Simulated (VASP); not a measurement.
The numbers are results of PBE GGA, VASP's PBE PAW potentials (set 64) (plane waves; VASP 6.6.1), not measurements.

A VASP calculation is set up with these files.

POSCAR:
```
ZrS2
1
    1.8413462591    -3.1893052977     0.0000000000
    1.8413462591     3.1893052977     0.0000000000
    0.0000000000     0.0000000000     6.5466249694
Zr S
1 2
Direct
  0.0000000000   0.0000000000   0.0000000000
  0.3197559773   0.6530899773   0.2215974614
  0.6666670000   0.3333330000   0.7784025386
```

INCAR:
```
SYSTEM = ZrS2
PREC = Accurate
ENCUT = 480
EDIFF = 1E-7
NELM = 100
ALGO = Normal
LREAL = .FALSE.
LASPH = .TRUE.
ISMEAR = 0
SIGMA = 0.05
GGA = PE
LMAXMIX = 4
LWAVE = .FALSE.
LCHARG = .FALSE.
ISIF = 2
```

KPOINTS:
```
Automatic
0
Gamma
 8 8 4
0 0 0
```

POTCAR, in this order: Zr_sv S (PBE.64 set). Program: vasp_std.

What VASP printed:

File OSZICAR:
```
       N       E                     dE             d eps       ncg     rms          rms(c)
DAV:   1     0.172688552565E+03    0.17269E+03   -0.11427E+04  4224   0.128E+03
DAV:   2    -0.134613872627E+02   -0.18615E+03   -0.18355E+03  5568   0.302E+02
DAV:   3    -0.233626314745E+02   -0.99012E+01   -0.98875E+01  7584   0.676E+01
DAV:   4    -0.236131920044E+02   -0.25056E+00   -0.25052E+00  6072   0.906E+00
DAV:   5    -0.236190665121E+02   -0.58745E-02   -0.58744E-02  6864   0.117E+00    0.163E+01
DAV:   6    -0.214835795189E+02    0.21355E+01   -0.89134E+00  4976   0.166E+01    0.819E+00
DAV:   7    -0.214302654491E+02    0.53314E-01   -0.65897E-01  6536   0.487E+00    0.371E+00
DAV:   8    -0.214338794259E+02   -0.36140E-02   -0.86282E-02  5936   0.202E+00    0.674E-01
DAV:   9    -0.214348851962E+02   -0.10058E-02   -0.10570E-02  6200   0.720E-01    0.450E-01
DAV:  10    -0.214351374569E+02   -0.25226E-03   -0.17430E-03  5680   0.308E-01    0.148E-01
DAV:  11    -0.214351686319E+02   -0.31175E-04   -0.15181E-04  5592   0.849E-02    0.511E-02
DAV:  12    -0.214352060028E+02   -0.37371E-04   -0.75058E-05  5264   0.596E-02    0.309E-02
DAV:  13    -0.214352074142E+02   -0.14113E-05   -0.19562E-06  6616   0.890E-03    0.140E-02
DAV:  14    -0.214352088774E+02   -0.14632E-05   -0.29434E-06  5512   0.123E-02    0.224E-03
DAV:  15    -0.214352089833E+02   -0.10591E-06   -0.13485E-07  4848   0.235E-03    0.114E-03
DAV:  16    -0.214352090488E+02   -0.65585E-07   -0.10475E-08  3384   0.749E-04
   1 F= -.21435209E+02 E0= -.21435209E+02  d E =-.282087E-15
```

OUTCAR:
```
------------------------ aborting loop because EDIFF is reached ----------------------------------------
  FORCE on cell =-STRESS in cart. coord.  units (eV):
  Direction    XX          YY          ZZ          XY          YZ          ZX
  --------------------------------------------------------------------------------------
  Total        0.0345382      0.0246036      0.0274325      0.1602710      0.0199416      0.5012483
  in kB        0.7196675      0.5126603      0.5716052      3.3395380      0.4155201     10.4444239
  external PRESSURE =       0.6013110 kB  Pullay stress =       0.0000000 kB
  volume of cell :       76.89
      direct lattice vectors                 reciprocal lattice vectors
     1.841346259 -3.189305298  0.000000000     0.271540454 -0.156773953  0.000000000
     1.841346259  3.189305298  0.000000000     0.271540454  0.156773953  0.000000000
     0.000000000  0.000000000  6.546624969     0.000000000  0.000000000  0.152750464
 POSITION                                       TOTAL-FORCE (eV/Angst)
 -----------------------------------------------------------------------------------
      0.00000      0.00000      0.00000        -0.071197     -0.011607     -0.018824
      1.79135      1.06310      1.45072         0.209042      0.012647      0.008881
      1.84135     -1.06310      5.09591        -0.137845     -0.001040      0.009944
 -----------------------------------------------------------------------------------
    total drift:                                0.000007      0.000003      0.000035
  FREE ENERGIE OF THE ION-ELECTRON SYSTEM (eV)
  ---------------------------------------------------
  free  energy   TOTEN  =       -21.4352090488 eV

  energy  without entropy=      -21.4352090488  energy(sigma->0) =      -21.43520905
```
(Selected blocks of OUTCAR.)

Without a dispersion term in the relaxation, distances and binding between the weakly bound layers, chains or molecules are unreliable, and so is what depends on them.

The compound is ZrS2 in the 1T layered structure. This cell was strained or had an atom moved on purpose.
